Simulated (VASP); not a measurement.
OSZICAR of a VASP run on HfS$_{2}$ (1T layered):

### OSZICAR
```
       N       E                     dE             d eps       ncg     rms          rms(c)
DAV:   1     0.801567805735E+02    0.80157E+02   -0.97044E+03   360   0.105E+03
DAV:   2    -0.202111463588E+02   -0.10037E+03   -0.98417E+02   472   0.233E+02
DAV:   3    -0.247768601726E+02   -0.45657E+01   -0.45596E+01   493   0.472E+01
DAV:   4    -0.248314280782E+02   -0.54568E-01   -0.54549E-01   487   0.602E+00
DAV:   5    -0.248327108597E+02   -0.12828E-02   -0.12827E-02   486   0.815E-01    0.430E+01
DAV:   6    -0.228958009914E+02    0.19369E+01   -0.69627E+00   416   0.126E+01    0.342E+01
DAV:   7    -0.228165934232E+02    0.79208E-01   -0.13518E+00   486   0.745E+00    0.658E+00
DAV:   8    -0.227989944100E+02    0.17599E-01   -0.12857E-01   458   0.231E+00    0.136E+00
DAV:   9    -0.227942845181E+02    0.47099E-02   -0.24383E-02   493   0.989E-01    0.513E-01
DAV:  10    -0.227944229224E+02   -0.13840E-03   -0.31723E-03   507   0.336E-01    0.216E-01
DAV:  11    -0.227944693605E+02   -0.46438E-04   -0.15647E-04   517   0.881E-02    0.216E-01
DAV:  12    -0.227944655759E+02    0.37846E-05   -0.43079E-05   531   0.348E-02    0.152E-02
DAV:  13    -0.227944684489E+02   -0.28729E-05   -0.81900E-06   519   0.167E-02    0.151E-02
DAV:  14    -0.227944683929E+02    0.56016E-07   -0.89467E-07   390   0.640E-03
   1 F= -.22794468E+02 E0= -.22794468E+02  d E =-.815006E-16
```

Problem. Which electronic solver shows in the log?

Solution. It is blocked Davidson (ALGO = Normal, or the opening steps of other solvers). The INCAR had ALGO = Normal.

Problem. Can the final energy be trusted as converged?

Solution. Self-consistency was reached. It stopped with EDIFF = 1E-6, NELM = 100 (PBE GGA, plane waves, VASP's PBE PAW potentials (set 64)).

The compound is HfS2 in the 1T layered structure. The cell was not relaxed at this level.
